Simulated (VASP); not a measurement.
All values below come from PBEsol GGA, VASP's PBE PAW potentials (set 64) (plane waves; VASP 6.6.1).

VASP input:

KPOINTS:
```
Regular mesh
0
gamma
  5 7 7
```

**INCAR**
```
ALGO=Normal
EDIFF=1E-6
EDIFFG=-0.01
ENCUT=500
GGA=PS
IBRION=2
ISIF=3
ISMEAR=1
LASPH=.TRUE.
LATTICE_CONSTRAINTS=.FALSE. .FALSE. .TRUE.
LCHARG=.FALSE.
LMAXMIX=6
LREAL=.FALSE.
LWAVE=.FALSE.
NELM=100
NSW=30
PREC=Accurate
SIGMA=0.1
SYSTEM=HgTe
```

POSCAR:
```
HgTe
1.0
  6.3069740330   0.0000000000   0.0000000000
  0.0000000000   4.4719801880   0.0000000000
  0.0000000000   0.0000000000   4.7438817504
Hg Te
2 2
Cartesian
  0.0442029422   0.0000000000   0.0000000000
  3.1976899587   2.2359900940   2.3719408752
  1.5325405661   0.0000000000   2.3719408752
  4.6860275826   2.2359900940   0.0000000000
```

POTCAR, in this order: Hg Te (PBE.64 set). Program: vasp_std.

Output

### OSZICAR
```
       N       E                     dE             d eps       ncg     rms          rms(c)
DAV:   1     0.235983273424E+03    0.23598E+03   -0.15695E+04  2112   0.138E+03
DAV:   2     0.372284929488E+01   -0.23226E+03   -0.22557E+03  2316   0.315E+02
DAV:   3    -0.899953722797E+01   -0.12722E+02   -0.12566E+02  2490   0.735E+01
DAV:   4    -0.917388296917E+01   -0.17435E+00   -0.17427E+00  2664   0.797E+00
DAV:   5    -0.917566065170E+01   -0.17777E-02   -0.17776E-02  2544   0.817E-01    0.114E+01
DAV:   6    -0.871599614452E+01    0.45966E+00   -0.12778E+00  2304   0.134E+01    0.874E+00
DAV:   7    -0.870384123019E+01    0.12155E-01   -0.42589E-01  2238   0.396E+00    0.295E+00
DAV:   8    -0.869681875761E+01    0.70225E-02   -0.54750E-02  2286   0.253E+00    0.971E-01
DAV:   9    -0.869678390231E+01    0.34855E-04   -0.46167E-03  2370   0.715E-01    0.309E-01
DAV:  10    -0.869667186014E+01    0.11204E-03   -0.60298E-04  2412   0.240E-01    0.520E-02
DAV:  11    -0.869668269975E+01   -0.10840E-04   -0.23096E-04  2270   0.131E-01    0.534E-02
DAV:  12    -0.869667759571E+01    0.51040E-05   -0.21092E-05  2400   0.466E-02    0.357E-02
DAV:  13    -0.869667636425E+01    0.12315E-05   -0.12843E-05  2358   0.229E-02    0.208E-02
DAV:  14    -0.869667670818E+01   -0.34394E-06   -0.12801E-06  1464   0.769E-03
   1 F= -.86966767E+01 E0= -.86966053E+01  d E =-.869668E+01
       N       E                     dE             d eps       ncg     rms          rms(c)
DAV:   1    -0.869682726944E+01   -0.15091E-03   -0.42381E-03  2190   0.560E-01    0.852E-02
DAV:   2    -0.869671414974E+01    0.11312E-03   -0.29649E-04  2292   0.202E-01    0.296E-02
DAV:   3    -0.869669583448E+01    0.18315E-04   -0.43039E-05  2316   0.489E-02    0.265E-02
DAV:   4    -0.869669055106E+01    0.52834E-05   -0.87954E-06  2268   0.229E-02    0.372E-03
DAV:   5    -0.869668990367E+01    0.64739E-06   -0.22369E-06  1164   0.162E-02
   2 F= -.86966899E+01 E0= -.86966185E+01  d E =-.131955E-04
```

File OUTCAR:
```
------------------------ aborting loop because EDIFF is reached ----------------------------------------
  FORCE on cell =-STRESS in cart. coord.  units (eV):
  Direction    XX          YY          ZZ          XY          YZ          ZX
  --------------------------------------------------------------------------------------
  Total        1.4067806      2.0858097      0.0038716      0.0000000      0.0000000      0.0000000
  in kB       16.8363399     24.9629547      0.0463359      0.0000000      0.0000000      0.0000000
  external PRESSURE =      13.9485435 kB  Pullay stress =       0.0000000 kB
  volume of cell :      133.87
      direct lattice vectors                 reciprocal lattice vectors
     6.306974033  0.000000000  0.000000000     0.158554640  0.000000000  0.000000000
     0.000000000  4.471980188  0.000000000     0.000000000  0.223614586  0.000000000
     0.000000000  0.000000000  4.746443997     0.000000000  0.000000000  0.210684041
 POSITION                                       TOTAL-FORCE (eV/Angst)
 -----------------------------------------------------------------------------------
      0.04426      4.47198      0.00000         0.003365      0.000000     -0.000000
      3.19775      2.23599      2.37322         0.003365      0.000000     -0.000000
      1.53248      4.47198      2.37322        -0.003365      0.000000      0.000000
      4.68597      2.23599      4.74644        -0.003365     -0.000000      0.000000
 -----------------------------------------------------------------------------------
    total drift:                                0.000116      0.000000     -0.000001
  FREE ENERGIE OF THE ION-ELECTRON SYSTEM (eV)
  ---------------------------------------------------
  free  energy   TOTEN  =        -8.6966899037 eV

  energy  without entropy=       -8.6964755654  energy(sigma->0) =       -8.69661846

 reached required accuracy - stopping structural energy minimisation
```
(Selected blocks of OUTCAR.)

### CONTCAR
```
HgTe
   1.00000000000000
     6.3069740330000004    0.0000000000000000    0.0000000000000000
     0.0000000000000000    4.4719801879999999    0.0000000000000000
     0.0000000000000000    0.0000000000000000    4.7464439966503411
  Hg              Te
     2     2
Direct
     0.0070181058298551    1.0000000000000000    0.0000000000000000
     0.5070181058298551    0.5000000000000000    0.5000000000000000
     0.2429818941701449    1.0000000000000000    0.5000000000000000
     0.7429818941701449    0.5000000000000000    1.0000000000000000
```

The compound is HgTe in the zinc blende structure. This cell is a film held at an in-plane strain of -3 % and -3 %. Symmetry was kept, so distortions that lower it aren't found.
